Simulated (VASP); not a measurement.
Output of a VASP run:

**OSZICAR**
```
       N       E                     dE             d eps       ncg     rms          rms(c)
DAV:   1     0.356984067647E+03    0.35698E+03   -0.16704E+04  1560   0.162E+03
DAV:   2     0.196556756649E+02   -0.33733E+03   -0.32973E+03  1638   0.368E+02
DAV:   3    -0.225797851948E+02   -0.42235E+02   -0.41389E+02  2384   0.148E+02
DAV:   4    -0.248851962355E+02   -0.23054E+01   -0.22861E+01  2656   0.328E+01
DAV:   5    -0.249306067849E+02   -0.45411E-01   -0.45303E-01  2304   0.437E+00    0.160E+01
DAV:   6    -0.266359805401E+02   -0.17054E+01   -0.98581E+01  2444   0.167E+02    0.145E+01
DAV:   7    -0.222607881936E+02    0.43752E+01   -0.17643E+01  2024   0.103E+02    0.640E+00
DAV:   8    -0.221986318009E+02    0.62156E-01   -0.55533E+00  2582   0.387E+01    0.272E+00
DAV:   9    -0.221996981379E+02   -0.10663E-02   -0.53516E-01  2664   0.894E+00    0.974E-01
DAV:  10    -0.222056223449E+02   -0.59242E-02   -0.40672E-02  2472   0.206E+00    0.894E-01
DAV:  11    -0.222029541344E+02    0.26682E-02   -0.32704E-03  2648   0.106E+00    0.719E-01
DAV:  12    -0.221990330544E+02    0.39211E-02   -0.22165E-02  2520   0.301E+00    0.162E-01
DAV:  13    -0.221993477967E+02   -0.31474E-03   -0.39764E-03  2406   0.414E-01    0.136E-01
DAV:  14    -0.221993280979E+02    0.19699E-04   -0.66118E-05  2496   0.695E-02    0.941E-02
DAV:  15    -0.221992730770E+02    0.55021E-04   -0.16558E-04  2888   0.174E-01    0.419E-02
DAV:  16    -0.221992726334E+02    0.44362E-06   -0.44104E-05  2374   0.486E-02    0.275E-02
DAV:  17    -0.221992705118E+02    0.21216E-05   -0.12249E-05  2462   0.417E-02    0.759E-03
DAV:  18    -0.221992706381E+02   -0.12633E-06   -0.29605E-06  1322   0.307E-02
   1 F= -.22199271E+02 E0= -.22199271E+02  d E =-.461759E-12
```

**OUTCAR**
```
------------------------ aborting loop because EDIFF is reached ----------------------------------------
  FORCE on cell =-STRESS in cart. coord.  units (eV):
  Direction    XX          YY          ZZ          XY          YZ          ZX
  --------------------------------------------------------------------------------------
  Total        0.0141527      0.0141527      0.0132745      0.0000000     -0.0000000      0.0000000
  in kB        0.2323943      0.2323943      0.2179738      0.0000000     -0.0000000      0.0000000
  external PRESSURE =       0.2275875 kB  Pullay stress =       0.0000000 kB
  volume of cell :       97.57
      direct lattice vectors                 reciprocal lattice vectors
    -1.963790291  1.963790291  6.325177492     0.000000000  0.254609671  0.079049165
     1.963790291 -1.963790291  6.325177492     0.254609671  0.000000000  0.079049165
     1.963790291  1.963790291 -6.325177492     0.254609671  0.254609671  0.000000000
 POSITION                                       TOTAL-FORCE (eV/Angst)
 -----------------------------------------------------------------------------------
      0.00000      0.00000      0.00000        -0.000000     -0.000000      0.000000
      0.00000      1.96379      3.16259        -0.000000     -0.000000     -0.000000
      1.96379      0.00000      3.16259        -0.000000      0.000000      0.000000
      0.00000      0.00000      8.09200        -0.000000     -0.000000     -0.000859
      0.00000      0.00000      4.55835         0.000000      0.000000      0.000859
 -----------------------------------------------------------------------------------
    total drift:                                0.000000     -0.000000      0.000000
  FREE ENERGIE OF THE ION-ELECTRON SYSTEM (eV)
  ---------------------------------------------------
  free  energy   TOTEN  =       -22.1992706381 eV

  energy  without entropy=      -22.1992706381  energy(sigma->0) =      -22.19927064
```
(Selected blocks of OUTCAR.)

**POSCAR**
```
Ba(CuS)2
1
   -1.9637902912     1.9637902912     6.3251774919
    1.9637902912    -1.9637902912     6.3251774919
    1.9637902912     1.9637902912    -6.3251774919
Ba Cu S
1 2 2
Direct
  0.0000000000   0.0000000000   0.0000000000
  0.7500000000   0.2500000000   0.5000000000
  0.2500000000   0.7500000000   0.5000000000
  0.6396660872   0.6396660872   0.0000000000
  0.3603339128   0.3603339128   0.0000000000
```

Q: Write an INCAR and KPOINTS that could have produced this output.

A: This is not unique; one that fits is the input of the run itself, PBE GGA, plane waves, VASP's PBE PAW potentials (set 64).

**INCAR**
```
# general
SYSTEM  = Ba(CuS)2
PREC    = Accurate
ENCUT   = 400
LREAL   = F
LASPH   = T   # aspherical one-centre terms

# electronic loop
EDIFF   = 1E-6   # SCF stop (eV)
NELM    = 100
ALGO    = Normal
LMAXMIX = 4

# smearing
ISMEAR  = 0
SIGMA   = 0.05

# functional
GGA     = PE   # PBE

# output
LWAVE   = T
LCHARG  = F
```

File KPOINTS:
```
Automatic mesh
0
Gamma
6 6 6
0 0 0
```

POTCAR, in this order: Ba_sv Cu S (PBE.64 set). Program: vasp_std.

The structure comes from a computed database's BaCu2S2 entry (I4/mmm); how it stands against other phases isn't given here. It was relaxed first.
